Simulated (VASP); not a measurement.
Computed with PBEsol GGA, VASP's PBE PAW potentials (set 64) (plane waves; VASP).

VASP input:

File POSCAR:
```
NbN
1
    0.0000000000     2.1122455808     2.1122455808
    2.1122455808    -0.0000000000     2.1122455808
    2.1122455808     2.1122455808     0.0000000000
Nb N
1 1
Direct
  1.0000000000   1.0000000000   0.0000000000
  0.5000000000   0.5000000000   0.5000000000
```

### INCAR
```
EDIFF = 1E-6   ! SCF stop (eV)
LREAL = .FALSE.
GGA = PS   ! PBEsol
EDIFFG = -0.02   ! ionic stop
NSW = 40
LMAXMIX = 4   ! l cut-off of mixed one-centre charges
ALGO = Normal
SYSTEM = NbN
ISIF = 3   ! ions, shape and volume
PSTRESS = 450   ! kbar
SIGMA = 0.1   ! width (eV)
LASPH = .TRUE.   ! aspherical one-centre terms
ISMEAR = 1   ! Methfessel-Paxton
LWAVE = .FALSE.
PREC = Accurate
IBRION = 2
NELM = 100   ! most electronic steps
LCHARG = .FALSE.
ENCUT = 620
```

File KPOINTS:
```
Automatic mesh
0
Gamma
  15 15 15
0 0 0
```

POTCAR, in this order: Nb_sv N (PBE.64 set). Program: vasp_std.

The run wrote:

### OSZICAR
```
       N       E                     dE             d eps       ncg     rms          rms(c)
DAV:   1     0.196998346582E+03    0.19700E+03   -0.11678E+04  3128   0.170E+03
DAV:   2    -0.120484684851E+02   -0.20905E+03   -0.20236E+03  3446   0.561E+02
DAV:   3    -0.242095793904E+02   -0.12161E+02   -0.11674E+02  4495   0.114E+02
DAV:   4    -0.248515635618E+02   -0.64198E+00   -0.64061E+00  4513   0.262E+01
DAV:   5    -0.248820841407E+02   -0.30521E-01   -0.30506E-01  4832   0.425E+00    0.147E+01
DAV:   6    -0.217166204936E+02    0.31655E+01   -0.13342E+01  5178   0.398E+01    0.512E+00
DAV:   7    -0.216473395006E+02    0.69281E-01   -0.53011E-01  4026   0.895E+00    0.339E+00
DAV:   8    -0.216386573260E+02    0.86822E-02   -0.15590E-01  4449   0.404E+00    0.822E-01
DAV:   9    -0.216351925807E+02    0.34647E-02   -0.39430E-02  4243   0.195E+00    0.469E-01
DAV:  10    -0.216349491447E+02    0.24344E-03   -0.34835E-03  4406   0.840E-01    0.126E-01
DAV:  11    -0.216348867757E+02    0.62369E-04   -0.51769E-04  4025   0.246E-01    0.368E-02
DAV:  12    -0.216348843380E+02    0.24376E-05   -0.20800E-05  4531   0.651E-02    0.502E-03
DAV:  13    -0.216348843429E+02   -0.48842E-08   -0.52071E-07  2368   0.870E-03
   1 F= -.16341113E+02 E0= -.16341131E+02  d E =-.163411E+02
```

File OUTCAR:
```
------------------------ aborting loop because EDIFF is reached ----------------------------------------
  FORCE on cell =-STRESS in cart. coord.  units (eV):
  Direction    XX          YY          ZZ          XY          YZ          ZX
  --------------------------------------------------------------------------------------
  Total        5.2804831      5.2804831      5.2804831      0.0000000     -0.0000000      0.0000000
  in kB      448.8704449    448.8704449    448.8704449      0.0000000     -0.0000000      0.0000000
  external PRESSURE =      -1.1295551 kB  Pullay stress =     450.0000000 kB
  volume of cell :       18.85
      direct lattice vectors                 reciprocal lattice vectors
     0.000000000  2.112245581  2.112245581    -0.236714899  0.236714899  0.236714899
     2.112245581  0.000000000  2.112245581     0.236714899 -0.236714899  0.236714899
     2.112245581  2.112245581  0.000000000     0.236714899  0.236714899 -0.236714899
  FREE ENERGIE OF THE ION-ELECTRON SYSTEM (eV)
  ---------------------------------------------------
  free  energy   TOTEN  =       -21.6348843429 eV

  energy  without entropy=      -21.6349387388  energy(sigma->0) =      -21.63490247
  enthalpy is  TOTEN    =       -16.3411132571 eV   P V=        5.2937710858

 reached required accuracy - stopping structural energy minimisation
```
(Selected blocks of OUTCAR.)

File OUTCAR:
```
 val. band max:       15.7848403536   @ k =   0.2667   0.0667   0.0000

 cond. band min:      15.8226843065   @ k =   0.4000   0.0667   0.0000


 Fermi energy:        15.8111516659

 k-point     1 :       0.0000    0.0000    0.0000
  band No.  band energies     occupation
      1     -40.4072      2.00000
      2     -15.9307      2.00000
      3     -15.9307      2.00000
      4     -15.9307      2.00000
      5      -2.4773      2.00000
      6      12.1682      2.00000
      7      12.1682      2.00000
      8      12.1682      2.00000
      9      13.4783      2.00000
     10      13.4783      2.00000
     11      13.4783      2.00000
     12      15.6798      2.06875
     13      15.6798      2.06875

 k-point     2 :       0.0667    0.0000    0.0000
  band No.  band energies     occupation
      1     -40.3974      2.00000
      2     -16.0100      2.00000
      3     -15.9365      2.00000
      4     -15.9365      2.00000
      5      -2.3497      2.00000
      6      11.5710      2.00000
      7      11.6844      2.00000
      8      11.6844      2.00000
      9      13.6764      2.00000
     10      13.6764      2.00000
     11      13.8264      2.00000
     12      16.2207     -0.00000
     13      16.2207     -0.00000

 k-point     3 :       0.1333    0.0000    0.0000
  band No.  band energies     occupation
      1     -40.3695      2.00000
      2     -16.2285      2.00000
      3     -15.9527      2.00000
      4     -15.9527      2.00000
      5      -1.9891      2.00000
      6      10.4636      2.00000
      7      10.7864      2.00000
      8      10.7864      2.00000
      9      14.1016      2.00000
     10      14.1016      2.00000
     11      14.3166      2.00000
     12      17.4422     -0.00000
     13      17.4422     -0.00000

 k-point     4 :       0.2000    0.0000    0.0000
  band No.  band energies     occupation
      1     -40.3281      2.00000
      2     -16.5368      2.00000
      3     -15.9765      2.00000
...
```

The compound is NbN in the rock salt structure, the cubic δ form, which competes with hexagonal ones. It was relaxed first under an external pressure of 45 GPa. VASP warned that the highest band is occupied, so more bands are needed.
